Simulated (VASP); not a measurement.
Level of theory: PBE GGA, VASP's PBE PAW potentials (set 64) (plane waves; VASP 6.6.1).

Gaps are without spin-orbit coupling.

### Question
Order these relaxed crystals by band gap, smallest first: MgTe, F-43m (216); CdS, F-43m (216); YN, Fm-3m (225); LiH, Fm-3m (225).

### Answer
YN, Fm-3m (225) (0.21 eV), CdS, F-43m (216) (1.05 eV), MgTe, F-43m (216) (2.32 eV), LiH, Fm-3m (225) (2.97 eV)
